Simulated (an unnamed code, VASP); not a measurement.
## C ((4,1) C nanotube) in two plane-wave programs

Wanted: the spread between two codes on one cell, functional and k mesh. Of the first pair: The structure shown is the start of the unnamed-code relaxation below; VASP solves that cell, so the two are compared at the walk's first step.

Main program and level: unnamed code; plane waves, with VASP 6.6.1 beside it; PBE.

## (1) The structure

The cell holds 28 atoms: 28 C. Cell: a = 10.388 Å, b = 10.378 Å, c = 6.507 Å, α = 90.0°, β = 90.0°, γ = 90.0°. Vacuum lies along a and b. The structure's axis is c.

## (2) the unnamed code: relaxation, PBE

The unnamed code runs on its default PAW (the set named soft_2) files.

The two programs are compared at the cell with which this relaxation starts, whose forces are those of its first step.

The input, input.yaml:

```yaml
crystal:
  lattice:
    - [10.388, 0.0, 0.0]
    - [0.0, 10.378, 0.0]
    - [0.0, 0.0, 6.5072574868]
  atoms:
    - { symbol: C, position: [0.41364168, 0.64967209, 0.0] }
    - { symbol: C, position: [0.672664525, 0.499981081, 0.0] }
    - { symbol: C, position: [0.334972504, 0.449033153, 0.071428571] }
    - { symbol: C, position: [0.538407965, 0.668495702, 0.071428571] }
    - { symbol: C, position: [0.344401615, 0.574977143, 0.142857143] }
    - { symbol: C, position: [0.512887162, 0.327616111, 0.142857143] }
    - { symbol: C, position: [0.392317227, 0.364842847, 0.214285714] }
    - { symbol: C, position: [0.670735811, 0.47421938, 0.214285714] }
    - { symbol: C, position: [0.563070409, 0.660881015, 0.285714286] }
    - { symbol: C, position: [0.60764803, 0.364842847, 0.285714286] }
    - { symbol: C, position: [0.35730615, 0.597349989, 0.357142857] }
    - { symbol: C, position: [0.655563641, 0.574977143, 0.357142857] }
    - { symbol: C, position: [0.373397841, 0.382414387, 0.428571429] }
    - { symbol: C, position: [0.461557291, 0.668495702, 0.428571429] }
    - { symbol: C, position: [0.327300732, 0.499981081, 0.5] }
    - { symbol: C, position: [0.586323576, 0.350290072, 0.5] }
    - { symbol: C, position: [0.461557291, 0.33146646, 0.571428571] }
    - { symbol: C, position: [0.664992753, 0.550929008, 0.571428571] }
    - { symbol: C, position: [0.487078094, 0.672346051, 0.642857143] }
    - { symbol: C, position: [0.655563641, 0.424985019, 0.642857143] }
    - { symbol: C, position: [0.329229446, 0.525742782, 0.714285714] }
    - { symbol: C, position: [0.60764803, 0.635119315, 0.714285714] }
    - { symbol: C, position: [0.392317227, 0.635119315, 0.785714286] }
    - { symbol: C, position: [0.436894847, 0.339081146, 0.785714286] }
    - { symbol: C, position: [0.344401615, 0.424985019, 0.857142857] }
    - { symbol: C, position: [0.642659107, 0.402612173, 0.857142857] }
    - { symbol: C, position: [0.538407965, 0.33146646, 0.928571429] }
    - { symbol: C, position: [0.626567416, 0.617547775, 0.928571429] }
kpoints:
  mp_grid: { grid: [1, 1, 13] }
scf:
  occupations: { method: fermi_dirac, width: 0.05 }
hamiltonian:
  xc: pbe
relax:
  cell: { fix: [a, b, alpha, beta, gamma] }
  max_steps: 60
```

Command:

```
$ dft run input.yaml --threads 4 --pin off --max-ram 16384MiB --backend cpu --events-out ev --progress --plain --runs-dir out
```

Numbers of over 12 decimals in the logs are rounded to 6 here.

The log of the run:

```text
Engine: dft, aarch64-unknown-linux-gnu
Pseudopotentials: kind: paw
Pseudopotential: C, paw, valence charge 4, recommended cutoff 420 eV (normal), C.paw
Functional definition: PBE
  parameter kappa = 0.804
  parameter beta = 0.066725
  exchange = pbe_x(kappa = kappa, mu = beta*pi^2/3)
  correlation = pbe_c(beta = beta)
Crystal: 28 atoms, lattice volume = 701.526 Å³
Basis set: ecut = 420 eV, 13761 PW (Γ), exchange–correlation on 144×144×90 points (8 copies of the dense FFT grid, shifted against one another)
Bands: 84, of which v1, the nominal top of the filled ones, is band 56 counted from 1 (55 counted from 0)
Symmetry: 2 space group operations
Space group: P21 (ITA 4), of the structure as read, at distance tolerance 8.9e-5 Å
k-points: 7 of 13 (time reversal used)
Non-local potential: C, projectors of the file, l = 0: 2, l = 1: 2, l = 2: 1
PAW form: soft (Blöchl's): semilocal exchange-correlation on the pseudo side does not see the compensation charge
PAW one-centre angular grid: C, 110 points (default); XC on 64 Gauss nodes
Initial density: superposition of atomic densities (neutral atoms: chi_scale 0, normalization atom), corrected by the library's trained network
Initial wavefunctions: pseudopotential atomic-orbital guess
Functional: x = pbe(κ = 0.804, μ = 0.219515), c = pbe(β = 0.066725)
SCF iter   1: F=—  HF=-7007.828161 eV  |F-HF|=—  |Δ(HF+E_count)|=         —  Δρ=6.77e-3  dr2=1.71e-1  ethr=1.77e-3  ⟨swp⟩=12.4  Hψ=3886  notcnv=0  defer=82
preconditioner: auto → LDOS  [metal: Δε(μ)=0.085 eV  Ē_g=14.029 eV  σ=0.050 eV  W_gap=0.40  n_scr=88 (ndim 8)  ℏωp=14.8 eV  f_vac=0.627  D(μ)=3.50/eV (n_scr^D=8)  β→1.0]
SCF iter   2: F=—  HF=-7007.848689 eV  |F-HF|=—  |Δ(HF+E_count)|=   2.05e-2  Δρ=1.70e-3  dr2=2.65e-2  ethr=1.52e-4  ⟨swp⟩=2.7  Hψ=1152  notcnv=0  defer=133
SCF iter   3: F=—  HF=-7007.843088 eV  |F-HF|=—  |Δ(HF+E_count)|=   5.60e-3  Δρ=5.69e-4  dr2=6.06e-3  ethr=2.36e-5  ⟨swp⟩=2.4  Hψ=979  notcnv=0  defer=133
SCF iter   4: F=—  HF=-7007.841482 eV  |F-HF|=—  |Δ(HF+E_count)|=   1.61e-3  Δρ=1.04e-4  dr2=7.57e-5  ethr=5.41e-6  ⟨swp⟩=2.0  Hψ=754  notcnv=0  defer=133
SCF iter   5: F=—  HF=-7007.841668 eV  |F-HF|=—  |Δ(HF+E_count)|=   1.87e-4  Δρ=2.55e-5  dr2=6.74e-6  ethr=6.76e-8  ⟨swp⟩=2.0  Hψ=889  notcnv=0  defer=133
SCF iter   6: F=-7007.841671 eV  HF=-7007.841671 eV  |F-HF|=9.74e-8  |Δ(HF+E_count)|=   2.51e-6  Δρ=3.45e-6  dr2=5.62e-8  ethr=8.93e-11  ⟨swp⟩=4.0  Hψ=2515  notcnv=0
SCF 1 converged in 6 iterations: F = -7007.841671 eV  dr2 = 5.62e-8
  greatest PAW one-centre occupation: 0.681 electrons in one spin orbital (limit 2), on the C atom at site 14 (counted from 0), in its partial waves of l = 0
relax step   1: F+E_penalty+E_count = -7007.84167107 eV  Δ(F+E_penalty+E_count) = +0.000e0 eV  max|allowed force component| = 1.569e0 eV/Å  Δτ_max = 0.0000 Å  P = +6.932 GPa  Ω = 701.526 Å³  fix = [a, b, alpha, beta, gamma]  reactions: a +8.985, b +8.985 GPa; gamma +0.000 GPa/rad  (6 SCF iters, dr2 threshold 1.00e-7 eV, accepted)
[...]
relax step   5: F+E_penalty+E_count = -7009.84401183 eV  Δ(F+E_penalty+E_count) = -9.165e-4 eV  max|allowed force component| = 2.262e-3 eV/Å  Δτ_max = 0.0013 Å  P = -0.012 GPa  Ω = 700.833 Å³  energy of the carried Pulay correction = +8.147e-4 eV  fix = [a, b, alpha, beta, gamma]  reactions: a -0.026, b -0.026 GPa; gamma +0.000 GPa/rad  (4 SCF iters, dr2 threshold 2.26e-7 eV, accepted)
[...]
relax step   6: F+E_penalty+E_count = -7009.84307118 eV  Δ(F+E_penalty+E_count) = +9.406e-4 eV  max|allowed force component| = 2.307e-3 eV/Å  Δτ_max = 0.0000 Å  P = -0.008 GPa  Ω = 700.833 Å³  fix = [a, b, alpha, beta, gamma]  reactions: a -0.015, b -0.016 GPa; gamma +0.001 GPa/rad  stress off target by 7.73e-3 GPa on what of the cell is left free  SCF on the basis re-selected at this cell (its energy is not comparable with the rows above)  (5 SCF iters)
basis re-selected at this cell: Δ(F+E_penalty+E_count) = +9.406e-4 eV, ΔP = +0.004 GPa vs the last step (what re-selecting the basis moved, of the pressure what is left beyond the Pulay correction that the steps carried, after the strain that the cell walked since its last selection, with what the two solves' SCF thresholds leave and, on support functions, any second-order correction that the steps lacked; it is no m [...]
SCF converged after 5 iterations
Free energy (F): -7009.843071 eV
Harris-Foulkes:  -7009.843071 eV  (|F-HF|=2.00e-11)
Internal energy: -7009.818897 eV  (E = F + TS)
E sigma→0 (E₀):  -7009.830984 eV
Entropy (-TS):   -0.024175 eV (-0.863 meV/atom)
Fermi energy:    -0.787555 eV
--- Per-component energies (eV) ---
  E_band       = -1067.250314
  E_kinetic    = 2529.716199
  E_local      = -22890.271179  (includes V_loc(G=0)·N_el)
  E_nonlocal   = 761.439335
  E_hartree    = 10186.674221
  E_xc         = -1336.528699
  E_vxc        = -1654.359112  (∫ρ·V_xc dr)
  E_paw        = -2778.934278  (= ΣΔE_a)
  E_vpaw       = -187.123786  (= ΣTr[D̂ρ^β])
  E_aug_tail   = 0.000203  (compensation charges beyond the density's cutoff)
  E_ewald      = 6518.085302
  E_smearing   = -0.024175  (= −TS)
  E_closure    = -0.000000  (closes the sum)
  Σ components = -7009.843071   (vs F -7009.843071, Δ=0.00e0)
--- Forces (eV/Å), atoms counted from 1 ---
  atom   1  C     -0.00028348    -0.00075481    -0.00228894
  atom   2  C     -0.00053529    -0.00013373     0.00199046
  atom   3  C      0.00054957     0.00010136    -0.00214575
  atom   4  C      0.00023478    -0.00042160     0.00217504
  atom   5  C      0.00049128     0.00004874     0.00211323
  atom   6  C      0.00003730     0.00049551    -0.00196817
  atom   7  C      0.00014946     0.00040495     0.00221292
  atom   8  C     -0.00052655     0.00002843    -0.00190172
  atom   9  C     -0.00002768    -0.00047475    -0.00197868
  atom  10  C     -0.00026378     0.00044662     0.00223204
  atom  11  C      0.00029538    -0.00037606    -0.00230697
  atom  12  C     -0.00055033    -0.00031579     0.00202958
  atom  13  C      0.00042706     0.00021598    -0.00219570
  atom  14  C      0.00016039    -0.00049703     0.00203289
  atom  15  C      0.00053529     0.00013373     0.00199046
  atom  16  C      0.00028348     0.00075481    -0.00228894
  atom  17  C     -0.00023478     0.00042160     0.00217504
  atom  18  C     -0.00054957    -0.00010136    -0.00214575
  atom  19  C     -0.00003730    -0.00049551    -0.00196817
  atom  20  C     -0.00049128    -0.00004874     0.00211323
  atom  21  C      0.00052655    -0.00002843    -0.00190172
  atom  22  C     -0.00014946    -0.00040495     0.00221292
  atom  23  C      0.00026378    -0.00044662     0.00223204
  atom  24  C      0.00002768     0.00047475    -0.00197868
  atom  25  C      0.00055033     0.00031579     0.00202958
  atom  26  C     -0.00029538     0.00037606    -0.00230697
  atom  27  C     -0.00016039     0.00049703     0.00203289
  atom  28  C     -0.00042706    -0.00021598    -0.00219570
  max |Σ_I F_I| component: 4.65e-7 eV/Å
--- Stress (GPa, compression-positive) ---
       -0.015331      -0.000627       0.000000
       -0.000627      -0.015528       0.000000
        0.000000       0.000000       0.007726
  P = ⅓ Tr σ = -0.0077 GPa (-0.077 kbar)
--- Relaxed structure (5 steps of the walk, 5 accepted, 1 SCFs on fresh bases) ---
  F+E_penalty+E_count = -7009.84307118 eV   max|allowed force component| = 2.307e-3 eV/Å   (the final SCF, on the basis selected at the relaxed cell)
  cell:  # Å, volume = 700.8331 Å³
    - [10.388, 0, 0.0]
    - [0, 10.378, 0.0]
    - [0.0, 0.0, 6.500832]
  atoms:
    - { symbol: C, position: [0.409340, 0.657144, -0.00123896] }
    - { symbol: C, position: [0.681277, 0.499981, 0.00123243] }
    - { symbol: C, position: [0.326739, 0.446494, 0.070193] }
    - { symbol: C, position: [0.540329, 0.676905, 0.072663] }
    - { symbol: C, position: [0.336642, 0.578721, 0.144095] }
    - { symbol: C, position: [0.513525, 0.319015, 0.141624] }
    - { symbol: C, position: [0.386946, 0.358100, 0.215528] }
    - { symbol: C, position: [0.679249, 0.472923, 0.213053] }
    - { symbol: C, position: [0.566235, 0.668905, 0.284477] }
    - { symbol: C, position: [0.613025, 0.358103, 0.286957] }
    - { symbol: C, position: [0.350197, 0.602222, 0.355901] }
    - { symbol: C, position: [0.663323, 0.578729, 0.358382] }
    - { symbol: C, position: [0.367076, 0.376555, 0.427329] }
    - { symbol: C, position: [0.459634, 0.676902, 0.429805] }
    - { symbol: C, position: [0.318689, 0.499981, 0.501232] }
    - { symbol: C, position: [0.590626, 0.342818, 0.498761] }
    - { symbol: C, position: [0.459636, 0.323057, 0.572663] }
    - { symbol: C, position: [0.673226, 0.553468, 0.570193] }
    - { symbol: C, position: [0.486441, 0.680947, 0.641624] }
    - { symbol: C, position: [0.663323, 0.421241, 0.644095] }
    - { symbol: C, position: [0.320716, 0.527040, 0.713053] }
    - { symbol: C, position: [0.613019, 0.641862, 0.715528] }
    - { symbol: C, position: [0.386941, 0.641860, 0.786957] }
    - { symbol: C, position: [0.433730, 0.331057, 0.784477] }
    - { symbol: C, position: [0.336642, 0.421233, 0.858382] }
    - { symbol: C, position: [0.649768, 0.397740, 0.855901] }
    - { symbol: C, position: [0.540331, 0.323060, 0.929805] }
    - { symbol: C, position: [0.632889, 0.623407, 0.927329] }
```

Wall time 70 s (4 threads of Arm Neoverse V1, shared host); peak memory 1.4 GiB.

Reading the cycles: dr2 is the Hartree energy of the density residual (eV), the measure of convergence; HF is the Harris–Foulkes estimate of the energy, which meets the free energy F at convergence.

(Continued in part 2 of 3.)

[Lines on the potential files, build, host, timing and source positions are cut from VASP's logs without a mark.]

[Logs are printed without paths, hosts, clocks, repeated set-up lines and the standing remarks that a program may print on its own settings, such as how far it seeks lower states.]

[Hosts, paths, dates, database ids (printed as entryN), source tags and the programs' standing remarks are cut or masked in the printed files.]

[VASP runs that did not converge can be left out without a line of their own.]
